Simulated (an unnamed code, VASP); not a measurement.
# Te2PtWS2 (1T-PtS2 under 2H-WTe2, AC) in two plane-wave programs

Wanted: the spread between two codes on one cell, functional and k mesh. Of the first pair: The structure shown is the start of the unnamed-code relaxation below; VASP solves that cell, so the two are compared at the walk's first step.

Main program and level: unnamed code; plane waves, with VASP 6.6.1 beside it; PBE with D3(BJ).

### 1. The structure

The cell holds 6 atoms: 2 S, 1 Pt, 2 Te and 1 W. Its edges and angles: a = 3.560 Å, b = 3.560 Å, c = 49.248 Å, α = 90.0°, β = 90.0°, γ = 120.0°. Vacuum lies along c.

Coordinates:

```cif
data_structure
_symmetry_space_group_name_H-M 'P 1'
_symmetry_Int_Tables_number 1
_cell_length_a 3.5600
_cell_length_b 3.5600
_cell_length_c 49.2477
_cell_angle_alpha 90.000
_cell_angle_beta 90.000
_cell_angle_gamma 120.000
_cell_volume 540.53
loop_
_atom_site_label
_atom_site_type_symbol
_atom_site_fract_x
_atom_site_fract_y
_atom_site_fract_z
_atom_site_occupancy
S1 S 0.66667 0.33333 0.40713 1
S2 S 0.33333 0.66667 0.44802 1
Pt3 Pt 0.00000 0.00000 0.42757 1
Te4 Te 0.00000 0.00000 0.51198 1
Te5 Te 0.00000 0.00000 0.59287 1
W6 W 0.66667 0.33333 0.55243 1
```

### 2. The unnamed code: relaxation, PBE with D3(BJ)

The unnamed code runs on its default PAW (the set named soft_2) files.

The two programs are compared at the cell with which this relaxation starts, whose forces are those of its first step.

input.yaml reads:

```yaml
crystal:
  lattice:
    - [3.56, 0.0, 0.0]
    - [-1.78, 3.0830504375, 0.0]
    - [0.0, 0.0, 49.2477182345]
  atoms:
    - { symbol: S, position: [0.6666666667, 0.3333333333, 0.4071254612] }
    - { symbol: Pt, position: [0.0, 0.0, 0.4275739862] }
    - { symbol: S, position: [0.3333333333, 0.6666666667, 0.4480225112] }
    - { symbol: Te, position: [0.0, 0.0, 0.5119848654] }
    - { symbol: W, position: [0.6666666667, 0.3333333333, 0.5524297021] }
    - { symbol: Te, position: [0.0, 0.0, 0.5928745388] }
  periodic: [true, true, false]
kpoints:
  mp_grid: { grid: [12, 12, 1] }
hamiltonian:
  xc: pbe
  dispersion: d3bj
scf:
  occupations: { method: fermi_dirac, width: 0.05 }
  convergence: { dr2_threshold: 1.0e-09 }
relax:
  f_tol: 0.004
  max_steps: 90
  cell: {}
output:
  write_potential: true
  write_density: true
  volumetric_format: npy
```

The run is started by

```sh
$ dft run input.yaml --threads 2 --pin off --max-ram 3072MiB --backend cpu --events-out ev --progress --plain --runs-dir out
```

Numbers of over 12 decimals in the logs are rounded to 6 here.

Log:

```text
Warning: relax.cell: scf.convergence.dr2_threshold = 1e-9 eV is looser than the 1.63650446362e-10 eV advised for a relaxation that steers and ends on the stress (1e-10 eV for each atom of the cell: 6, times the square of relax.cell.stress_2d_tol = 0.05 N/m over 19.1 Å (the atoms' height at the walk's start and 5 Å past either face), 2.611e-2 GPa, over a crystal's default 0.05). What an SCF threshold leaves in a stress goes as its square root, and in the free energy as the threshold itself, and one threshold admits the most on a small cell: [figures from the program's tests cut] Set scf.convergence.dr2_threshold to 1.63650446362e-10 eV or tighter. [rest of the remark cut]
Engine: dft, x86_64-unknown-linux-gnu
Pseudopotentials: kind: paw
Pseudopotential: S, paw, valence charge 6, recommended cutoff 420 eV (normal), S.paw
Pseudopotential: Pt, paw, valence charge 18, recommended cutoff 420 eV (normal), Pt.paw
Pseudopotential: Te, paw, valence charge 16, recommended cutoff 420 eV (normal), Te.paw
Pseudopotential: W, paw, valence charge 14, recommended cutoff 420 eV (normal), W.paw
Functional definition: PBE
  parameter kappa = 0.804
  parameter beta = 0.066725
  exchange = pbe_x(kappa = kappa, mu = beta*pi^2/3)
  correlation = pbe_c(beta = beta)
Crystal: 6 atoms, lattice volume = 540.526 Å³
Basis set: ecut = 420 eV, 10383 PW (Γ), exchange–correlation on 48×48×720 points (8 copies of the dense FFT grid, shifted against one another)
Bands: 46, of which v1, the nominal top of the filled ones, is band 38 counted from 1 (37 counted from 0)
Symmetry: 6 space group operations
Space group: P3m1 (ITA 156), of the structure as read, at distance tolerance 8.1e-5 Å
k-points: 19 of 144 (time reversal used)
Non-local potential: S, projectors of the file, l = 0: 2, l = 1: 2, l = 2: 2
Non-local potential: Pt, projectors of the file, l = 0: 3, l = 1: 2, l = 2: 2, l = 3: 1
Non-local potential: Te, projectors of the file, l = 0: 2, l = 1: 2, l = 2: 2, l = 3: 2
Non-local potential: W, projectors of the file, l = 0: 3, l = 1: 2, l = 2: 2, l = 3: 1
PAW form: soft (Blöchl's): semilocal exchange-correlation on the pseudo side does not see the compensation charge
PAW one-centre angular grid: S, 110 points (default); XC on 64 Gauss nodes
PAW one-centre angular grid: Pt, 590 points (default); XC on 64 Gauss nodes
PAW one-centre angular grid: Te, 590 points (default); XC on 64 Gauss nodes
PAW one-centre angular grid: W, 590 points (default); XC on 64 Gauss nodes
Initial density: superposition of atomic densities (neutral atoms: chi_scale 0, normalization atom), corrected by the library's trained network
Initial wavefunctions: pseudopotential atomic-orbital guess
Functional: x = pbe(κ = 0.804, μ = 0.219515), c = pbe(β = 0.066725)
SCF iter   1: F=—  HF=-38674.404582 eV  |F-HF|=—  |Δ(HF+E_count)|=         —  Δρ=2.49e-3  dr2=5.91e-1  ethr=1.77e-3  ⟨swp⟩=19.8  Hψ=6475  notcnv=0
preconditioner: auto → Resta (q_TF=auto, 1.967 Å⁻¹)  ε∞=2.6  [insulator: Δε(μ)=0.986 eV  Ē_g=8.104 eV  σ=0.050 eV  W_gap=1.00  n_scr=30 (ndim 8)  ℏωp=10.1 eV  f_vac=0.737  D(μ)=0.00/eV (n_scr^D=0)  ε∞_Penn≈2.6  vacuum switching on, ρ_ref=4.8e-3 e/Å³]
SCF iter   2: F=—  HF=-38674.595131 eV  |F-HF|=—  |Δ(HF+E_count)|=   1.91e-1  Δρ=8.17e-3  dr2=1.44e1  ethr=7.77e-4  ⟨swp⟩=4.7  Hψ=1726  notcnv=0  defer=19  recentre
preconditioner: auto → LDOS  [metal: Δε(μ)=0.048 eV  Ē_g=8.479 eV  σ=0.050 eV  W_gap=0.23  n_scr=30 (ndim 8)  ℏωp=10.1 eV  f_vac=0.736  D(μ)=5.36/eV (n_scr^D=20)  β→1.0]
SCF iter   3: F=—  HF=-38674.389062 eV  |F-HF|=—  |Δ(HF+E_count)|=   2.06e-1  Δρ=1.89e-3  dr2=3.90e-1  ethr=7.77e-4  ⟨swp⟩=4.2  Hψ=1523  notcnv=0  defer=20
SCF iter   4: F=—  HF=-38674.368399 eV  |F-HF|=—  |Δ(HF+E_count)|=   2.07e-2  Δρ=1.45e-3  dr2=2.12e-1  ethr=5.13e-4  ⟨swp⟩=1.9  Hψ=1140  notcnv=0  defer=24
SCF iter   5: F=—  HF=-38674.350967 eV  |F-HF|=—  |Δ(HF+E_count)|=   1.74e-2  Δρ=5.25e-4  dr2=1.12e-2  ethr=2.78e-4  ⟨swp⟩=3.5  Hψ=1407  notcnv=0  defer=25
SCF iter   6: F=—  HF=-38674.352235 eV  |F-HF|=—  |Δ(HF+E_count)|=   1.27e-3  Δρ=3.38e-4  dr2=1.06e-2  ethr=1.48e-5  ⟨swp⟩=3.2  Hψ=1577  notcnv=0  defer=24
SCF iter   7: F=—  HF=-38674.351372 eV  |F-HF|=—  |Δ(HF+E_count)|=   8.63e-4  Δρ=1.51e-4  dr2=1.24e-3  ethr=1.39e-5  ⟨swp⟩=1.4  Hψ=915  notcnv=0  defer=24
[...]
Initial wavefunctions: pseudopotential atomic-orbital guess (no wavefunctions were taken with the density)
iter 1 solved again at ethr=8.49e-8 eV; its pass at ethr=3.10e-3 eV (dr2=6.45e-5 eV) is discarded
SCF iter   1: F=—  HF=-38675.496856 eV  |F-HF|=—  |Δ(HF+E_count)|=         —  Δρ=1.46e-5  dr2=1.73e-7  ethr=8.49e-8  ⟨swp⟩=6.4  Hψ=10390  notcnv=0
preconditioner: auto → Resta (q_TF=auto, 1.973 Å⁻¹)  ε∞=2.5  [insulator: Δε(μ)=0.462 eV  Ē_g=8.195 eV  σ=0.050 eV  W_gap=0.97  n_scr=30 (ndim 8)  ℏωp=10.2 eV  f_vac=0.738  D(μ)=0.03/eV (n_scr^D=0)  ε∞_Penn≈2.5  vacuum switching on, ρ_ref=4.9e-3 e/Å³]
SCF iter   2: F=—  HF=-38675.496897 eV  |F-HF|=—  |Δ(HF+E_count)|=   4.15e-5  Δρ=7.27e-6  dr2=4.36e-8  ethr=2.27e-10  ⟨swp⟩=4.2  Hψ=2582  notcnv=0
SCF iter   3: F=—  HF=-38675.496897 eV  |F-HF|=—  |Δ(HF+E_count)|=   4.34e-8  Δρ=1.98e-6  dr2=1.38e-7  ethr=5.74e-11  ⟨swp⟩=2.9  Hψ=1828  notcnv=0  recentre
SCF iter   4: F=—  HF=-38675.496897 eV  |F-HF|=—  |Δ(HF+E_count)|=   9.23e-9  Δρ=8.93e-7  dr2=9.74e-9  ethr=5.74e-11  ⟨swp⟩=2.6  Hψ=1325  notcnv=0
SCF iter   5: F=—  HF=-38675.496897 eV  |F-HF|=—  |Δ(HF+E_count)|=  9.46e-11  Δρ=3.83e-7  dr2=1.86e-9  ethr=1.28e-11  ⟨swp⟩=2.7  Hψ=1277  notcnv=0
SCF iter   6: F=-38675.496897 eV  HF=-38675.496897 eV  |F-HF|=4.29e-10  |Δ(HF+E_count)|=  2.69e-10  Δρ=1.87e-7  dr2=3.01e-10  ethr=1.32e-12  ⟨swp⟩=17.3  Hψ=6944  notcnv=0
SCF 8 converged in 6 iterations: F = -38675.496897 eV  dr2 = 3.01e-10
relax step   8: F+E_penalty+E_count = -38675.49689716 eV  Δ(F+E_penalty+E_count) = +4.680e-4 eV  max|allowed force component| = 5.877e-4 eV/Å  Δτ_max = 0.0000 Å  P = -0.003 N/m  Ω = 531.197 Å³  fix = [c, alpha, beta]  reactions: c -0.000 N/m  stress off target by 3.18e-3 N/m on what of the cell is left free  SCF on the basis re-selected at this cell (its energy is not comparable with the rows above)  (6 SCF iters)
basis re-selected at this cell: Δ(F+E_penalty+E_count) = +4.680e-4 eV, ΔP = -0.002 N/m vs the last step (what re-selecting the basis moved, of the pressure what is left beyond the Pulay correction that the steps carried, after the strain that the cell walked since its last selection, with what the two solves' SCF thresholds leave and, on support functions, any second-order correction that the steps lacked; it is no m [...]
WARN: The output density's exchange-correlation potential varies sharply where the density is thin. Do not read a vacuum level from v_tot or v_xc, or from such a field of the output density. On a cell that repeats whose density bears no net charge and no dipole along the vacuum's axis use v_es (v_loc + v_h of the components); under efield.dipole_correction with no amplitude use v_es + v_field, which holds any externa [...]
SCF converged after 6 iterations
Free energy (F): -38675.496897 eV
Harris-Foulkes:  -38675.496897 eV  (|F-HF|=4.29e-10)
Internal energy: -38675.496446 eV  (E = F + TS)
E sigma→0 (E₀):  -38675.496672 eV
Entropy (-TS):   -0.000451 eV (-0.075 meV/atom)
Fermi energy:    -4.643640 eV
--- Per-component energies (eV) ---
  E_band       = -2217.554866
  E_kinetic    = 1663.714828
  E_local      = -420906.328713  (includes V_loc(G=0)·N_el)
  E_nonlocal   = -362.974866
  E_hartree    = 209749.009545
  E_xc         = -971.895960
  E_vxc        = -925.431965  (∫ρ·V_xc dr)
  E_paw        = -28542.372378  (= ΣΔE_a)
  E_vpaw       = -1184.557833  (= ΣTr[D̂ρ^β])
  E_aug_tail   = -0.000205  (compensation charges beyond the density's cutoff)
  E_ewald      = 200697.747886
  E_disp       = -2.396584  (pairwise vdW)
  E_smearing   = -0.000451  (= −TS)
  E_closure    = 0.000000  (closes the sum)
  Σ components = -38675.496897   (vs F -38675.496897, Δ=0.00e0)
--- Forces (eV/Å), atoms counted from 1 ---
  atom   1  S      0.00000000     0.00000000    -0.00051625
  atom   2  Pt     0.00000000    -0.00000000    -0.00004520
  atom   3  S      0.00000000    -0.00000000    -0.00007542
  atom   4  Te     0.00000000    -0.00000000     0.00007575
  atom   5  W     -0.00000000     0.00000000    -0.00002333
  atom   6  Te     0.00000000    -0.00000000     0.00058833
  max |Σ_I F_I| component: 3.88e-6 eV/Å
--- 2D stress c σ (N/m, compression-positive) ---
       -0.003181       0.000000       0.000000
        0.000000      -0.003181       0.000000
        0.000000       0.000000      -0.000000
  P = ½ c Tr σ = -0.0032 N/m
--- Band table (eV; the first three rows and the last of 19) ---
  k-point 0: bands = [... 34 lower, -6.1769, -5.7251, -5.7251, -5.0940, -2.9793, -2.9793, -1.7235, -1.7235, ... 4 higher]
  k-point 1: bands = [... 34 lower, -6.1975, -5.8728, -5.6602, -5.0826, -3.4005, -3.0991, -2.0745, -1.9726, ... 4 higher]
  k-point 2: bands = [... 34 lower, -6.2785, -6.2220, -5.7250, -5.2733, -4.0842, -3.3236, -2.7486, -2.3911, ... 4 higher]
  k-point 18: bands = [... 34 lower, -6.9477, -6.8810, -6.7235, -4.8358, -4.1133, -4.0704, -3.7087, -2.6475, ... 4 higher]
  the weakly bound empty levels are not read free of the cell's end (no_gap_told)
--- Relaxed structure (7 steps of the walk, 7 accepted, 1 SCFs on fresh bases) ---
  F+E_penalty+E_count = -38675.49689716 eV   max|allowed force component| = 5.877e-4 eV/Å   (the final SCF, on the basis selected at the relaxed cell)
  cell:  # Å, volume = 531.1974 Å³
    - [3.529146, -1.1418358998939083e-18, 0]
    - [-1.764573, 3.056330, 0]
    - [0, 0, 49.2477182345]
  atoms:
    - { symbol: S, position: [0.666667, 0.333333, 0.403113] }
    - { symbol: Pt, position: [-2.823216329383371e-17, -1.2335811384544457e-17, 0.428505] }
    - { symbol: S, position: [0.333333, 0.666667, 0.453822] }
    - { symbol: Te, position: [-2.9142754650236215e-17, -1.2335811384544447e-17, 0.514694] }
    - { symbol: W, position: [0.666667, 0.333333, 0.551498] }
    - { symbol: Te, position: [-2.5454374499260243e-17, -1.233581138454445e-17, 0.588380] }
```

The job ended after 4.6 min (2 threads of Intel Xeon at 2.70GHz, shared host; peak memory 0.98 GiB).

### 3. VASP: single point, PBE with D3(BJ), start cell, pair 1

The same cell, functional, mesh and smearing now go to VASP, with its own data sets.

Lines of VASP's logs that name or quote its potential files are left out.

INCAR reads:

```
SYSTEM = Te2PtWS2
PREC = Accurate
ENCUT = 520
EDIFF = 1E-06
NELM = 120
ISMEAR = -1
SIGMA = 0.05
LREAL = .FALSE.
ALGO = Normal
GGA = PE
IVDW = 12
NBANDS = 26
LASPH = .TRUE.
LORBIT = 11
LWAVE = .FALSE.
LCHARG = .FALSE.
ISIF = 2
LDIPOL = .TRUE.
IDIPOL = 3
DIPOL = 0.5 0.5 0.489
LVHAR = .TRUE.
GGA_COMPAT = .FALSE.
EFERMI = MIDGAP
NELMDL = -8
KPAR = 2
```

POSCAR reads:

```
Te2PtWS2
1.0
    3.5600000000      0.0000000000      0.0000000000
   -1.7800000000      3.0830500000      0.0000000000
    0.0000000000      0.0000000000     49.2477180000
S Pt Te W
2 1 2 1
Direct
    0.6666666126      0.3333332252      0.4071254632
    0.3333333874      0.6666667748      0.4480225053
    0.0000000000      0.0000000000      0.4275739842
    0.0000000000      0.0000000000      0.5119848599
    0.0000000000      0.0000000000      0.5928745368
    0.6666666126      0.3333332252      0.5524296984
```

KPOINTS reads:

```
Automatic mesh
0
Gamma
12 12 1
0 0 0
```

Potentials, in the order of the species: S, Pt, Te and W (PBE family, release 64).

The run is started by

```sh
$ mpirun -np 2 vasp_std
```

Log:

```text
[banner, memory and clock lines left out]
running    2 mpi-ranks, on    1 nodes
 distrk:  each k-point on    1 cores,    2 groups
 distr:  one band on    1 cores,    1 groups

 POSCAR found type information on POSCAR S PtTeW
 POSCAR found :  4 types and       6 ions
 LDA part: xc-table for (Slater+PW92), standard interpolation
 POSCAR, INCAR and KPOINTS ok, starting setup
 FFT: planning ... GRIDC
 FFT: planning ... GRID_SOFT
 FFT: planning ... GRID
 WAVECAR not read
 entering main loop
       N       E                     dE             d eps       ncg     rms          rms(c)
DAV:   1     0.319945876930E+03    0.31995E+03   -0.12760E+04   988   0.110E+03
DAV:   2     0.901257583339E+01   -0.31093E+03   -0.30166E+03  1568   0.198E+02
DAV:   3    -0.347998860665E+02   -0.43812E+02   -0.43529E+02  1258   0.869E+01
DAV:   4    -0.361827080854E+02   -0.13828E+01   -0.13725E+01  1444   0.181E+01
DAV:   5    -0.362168244659E+02   -0.34116E-01   -0.34015E-01  1524   0.277E+00
DAV:   6    -0.362173332662E+02   -0.50880E-03   -0.50787E-03  1452   0.313E-01
DAV:   7    -0.362173504818E+02   -0.17216E-04   -0.17209E-04  1524   0.504E-02
DAV:   8    -0.362173511844E+02   -0.70260E-06   -0.70207E-06  1254   0.730E-03    0.281E+01
DAV:   9    -0.342994716335E+02    0.19179E+01   -0.13354E+01  1114   0.246E+01    0.165E+01
DAV:  10    -0.342780565430E+02    0.21415E-01   -0.75353E+00  1234   0.160E+01    0.809E+00
DAV:  11    -0.338850935490E+02    0.39296E+00   -0.32862E+00  1188   0.773E+00    0.271E+00
DAV:  12    -0.337720120689E+02    0.11308E+00   -0.67289E-01  1328   0.585E+00    0.941E-01
DAV:  13    -0.337714245057E+02    0.58756E-03   -0.75777E-02  1114   0.156E+00    0.513E-01
DAV:  14    -0.337699718368E+02    0.14527E-02   -0.13119E-02  1240   0.606E-01    0.362E-01
[...]
DAV:  22    -0.337698916834E+02   -0.51557E-04   -0.57249E-06  1070   0.845E-03    0.464E-03
DAV:  23    -0.337699361701E+02   -0.44487E-04   -0.37023E-06   994   0.629E-03    0.253E-03
DAV:  24    -0.337699546550E+02   -0.18485E-04   -0.17924E-06   926   0.375E-03    0.199E-03
DAV:  25    -0.337699665469E+02   -0.11892E-04   -0.52997E-07   756   0.246E-03    0.760E-04
DAV:  26    -0.337699712957E+02   -0.47488E-05   -0.10374E-07   634   0.142E-03    0.657E-04
DAV:  27    -0.337699776316E+02   -0.63359E-05   -0.10359E-07   668   0.100E-03    0.721E-04
DAV:  28    -0.337699820017E+02   -0.43701E-05   -0.99641E-08   692   0.762E-04    0.704E-04
DAV:  29    -0.337699827929E+02   -0.79116E-06   -0.16656E-08   556   0.586E-04
   1 F= -.36096378E+02 E0= -.36095225E+02  d E =-.230746E-02
```

OUTCAR, selected parts (step 3):

```text
ion  position               nearest neighbor table
   1  0.667  0.333  0.407-   3 2.29   3 2.29   3 2.29
   2  0.333  0.667  0.448-   3 2.29   3 2.29   3 2.29
   3  0.000  0.000  0.428-   1 2.29   1 2.29   2 2.29   2 2.29   1 2.29   2 2.29
   4  0.000  0.000  0.512-   6 2.86   6 2.86   6 2.86
   5  0.000  0.000  0.593-   6 2.86   6 2.86   6 2.86
   6  0.667  0.333  0.552-   5 2.86   5 2.86   4 2.86   4 2.86   5 2.86   4 2.86

  LATTYP: Found a hexagonal cell.
 ALAT       =     3.5600000000
 C/A-ratio  =    13.8336286517

 Subroutine GETGRP returns: Found  6 space group operations
 (whereof  6 operations were pure point group operations)

The static configuration has the point symmetry C_3v.

 Found     19 irreducible k-points:

   k-points           NKPTS =     19   k-points in BZ     NKDIM =     19   number of bands    NBANDS=     26

   dimension x,y,z NGX =    28 NGY =   28 NGZ =  378
   dimension x,y,z NGXF=    56 NGYF=   56 NGZF=  756

   ENCUT  =  520.0 eV  38.22 Ry    6.18 a.u.   6.62  6.62 91.57*2*pi/ulx,y,z

   NELECT =      40.0000    total number of electrons

 k-points in reciprocal lattice and weights: Automatic mesh
   0.00000000  0.00000000  0.00000000       0.007
   0.08333333  0.00000000  0.00000000       0.042
   0.16666667  0.00000000  0.00000000       0.042
   0.25000000  0.00000000  0.00000000       0.042
   0.33333333  0.00000000  0.00000000       0.042
   0.41666667  0.00000000  0.00000000       0.042
   0.50000000  0.00000000  0.00000000       0.021
   0.08333333  0.08333333  0.00000000       0.042
   0.16666667  0.08333333  0.00000000       0.083
[...]
0.33333333  0.25000000  0.00000000       0.083
   0.33333333  0.33333333  0.00000000       0.014

 dipolmoment           0.000000      0.000000     -0.009617 electrons x Angstroem

 average (electrostatic) potential at core
       1 -94.7199       2 -94.7684       3 -77.9585       4 -96.0349       5 -96.0292
       6 -47.6640

 E-fermi :  -1.5830

 k-point     1 :       0.0000    0.0000    0.0000
  band No.  band energies     occupation
    ...
     16      -2.9243      2.00000
     17      -2.9243      2.00000
     18      -2.3604      2.00000
     19      -2.1992      1.99999
     20      -2.1992      1.99999
     21       0.5068      0.00000
     22       0.5068      0.00000
     23       1.1501      0.00000
     24       1.1501      0.00000
     25       1.2154      0.00000
    ...

 k-point     2 :       0.0833    0.0000    0.0000
  band No.  band energies     occupation
    ...
     16      -3.1860      2.00000
     17      -2.8469      2.00000
     18      -2.3775      2.00000
     19      -2.3348      2.00000
     20      -2.2465      2.00000
     21      -0.0397      0.00000
     22       0.3205      0.00000
     23       0.6649      0.00000
     24       0.7827      0.00000
     25       1.0447      0.00000
    ...

 k-point     3 :       0.1667    0.0000    0.0000
  band No.  band energies     occupation
    ...
     16      -3.2841      2.00000
     17      -2.6860      2.00000
     18      -2.6637      2.00000
     19      -2.6338      2.00000
     20      -2.3495      2.00000
     21      -0.9602      0.00001
     22      -0.0939      0.00000
     23       0.0122      0.00000
     24       0.3650      0.00000
     25       0.6599      0.00000
    ...

 Edisp (eV)   -2.32640

  Total       2.86370     2.86370    -2.66152     0.00000     0.00000     0.00000
  in kB       8.48831     8.48831    -7.88902     0.00000     0.00000     0.00000
  external pressure =        3.03 kB  Pullay stress =        0.00 kB

  energy-cutoff  :      520.00
  volume of cell :      540.53
      direct lattice vectors                 reciprocal lattice vectors
     3.560000000  0.000000000  0.000000000     0.280898876  0.162177065  0.000000000
    -1.780000000  3.083050000  0.000000000     0.000000000  0.324354130  0.000000000
     0.000000000  0.000000000 49.247718000     0.000000000  0.000000000  0.020305509

 POSITION                                       TOTAL-FORCE (eV/Angst)
 -----------------------------------------------------------------------------------
      1.78000      1.02768     20.05000        -0.000000     -0.000000     -3.148541
      0.00000      2.05537     22.06409         0.000000      0.000000      3.143923
      0.00000      0.00000     21.05704         0.000000     -0.000000      0.042557
      0.00000      0.00000     25.21409         0.000000     -0.000000      2.183712
      0.00000      0.00000     29.19772         0.000000     -0.000000     -2.197927
      1.78000      1.02768     27.20590         0.000000     -0.000000     -0.023723
 -----------------------------------------------------------------------------------
    total drift:                                0.000000      0.000014      0.000665

  FREE ENERGIE OF THE ION-ELECTRON SYSTEM (eV)
  ---------------------------------------------------
  free  energy   TOTEN  =       -36.0963782663 eV

  energy  without entropy=      -36.0940708057  energy(sigma->0) =      -36.09522454

 vacuum level on the upper side and lower side of the slab         2.797         2.957

 total charge
# of ion       s       p       d       tot
------------------------------------------
    1        1.356   2.354   0.000   3.710
    2        1.360   2.349   0.000   3.709
    3        0.773   0.984   8.111   9.868
    4        1.388   1.921   0.051   3.361
    5        1.384   1.926   0.049   3.359
    6        0.461   0.420   3.914   4.795
--------------------------------------------------
tot          6.723   9.955  12.124  28.802

[... 3 further parts left out ...]
```

[end of part 1 of 2]

[Lines on the potential files, build, host, timing and source positions are cut from VASP's logs without a mark.]

[Logs are printed without paths, hosts, clocks, repeated set-up lines and the standing remarks that a program may print on its own settings, such as how far it seeks lower states.]

[Hosts, paths, dates, database ids (printed as entryN), source tags and the programs' standing remarks are cut or masked in the printed files.]

[VASP runs that did not converge can be left out without a line of their own.]
